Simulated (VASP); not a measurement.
VASP ran on this input.

**POSCAR**
```
SiC
1
    0.0000000000     2.2006483030     2.1896998039
    2.1896998039     0.0000000000     2.1896998039
    2.1896998039     2.2006483030     0.0000000000
Si C
1 1
Direct
  0.0000000000   0.0000000000   0.0000000000
  0.2500000000   0.2500000000   0.2500000000
```

### INCAR
```
! general
SYSTEM  =  SiC
PREC    =  Accurate
ENCUT   =  600   ! plane-wave cut-off (eV)
LREAL   =  .False.
LASPH   =  .True.   ! aspherical one-centre terms

! electronic loop
EDIFF   =  1E-7   ! SCF stop (eV)
NELM    =  100   ! most electronic steps
ALGO    =  Normal   ! blocked Davidson

! smearing
ISMEAR  =  0
SIGMA   =  0.05   ! width (eV)

! functional
GGA     =  PE

! ions
ISIF    =  2

! output
LWAVE   =  .False.
LCHARG  =  .False.
```

### KPOINTS
```
Automatic mesh
0
Gamma
10 10 10
0 0 0
```

POTCAR, in this order: Si C (PBE.64 set). Program: vasp_std.

**Question.** Translate this PBE calculation to Quantum ESPRESSO's pw.x.

**Answer.** One equivalent input (not run):
```
&CONTROL
  calculation = 'scf'
  pseudo_dir = './pseudo'
  outdir = './out'
  tprnfor = .true.
  tstress = .true.
/
&SYSTEM
  ibrav = 0
  nat = 2
  ntyp = 2
  ecutwfc = 82
  occupations = 'smearing'
  smearing = 'gaussian'
  degauss = 0.003675
  input_dft = 'pbe'
/
&ELECTRONS
  conv_thr = 7.3e-09
  electron_maxstep = 100
/
ATOMIC_SPECIES
  Si 28.085 Si.upf
  C 12.011 C.upf
CELL_PARAMETERS angstrom
     0.0000000    2.2006483    2.1896998
     2.1896998    0.0000000    2.1896998
     2.1896998    2.2006483    0.0000000
ATOMIC_POSITIONS crystal
  Si   0.0000000  0.0000000  0.0000000
  C    0.2500000  0.2500000  0.2500000
K_POINTS automatic
  10 10 10 0 0 0
```
The two are equivalent in intent, not identical: the potentials are each code's own (VASP's PAW set, PseudoDojo norm-conserving files in pw.x), so ENCUT and ecutwfc are chosen apart and not converted; conv_thr bounds pw.x's estimated SCF error, while EDIFF bounds the energy change between steps.

The compound is SiC in the zinc blende structure. This cell was strained or had an atom moved on purpose.
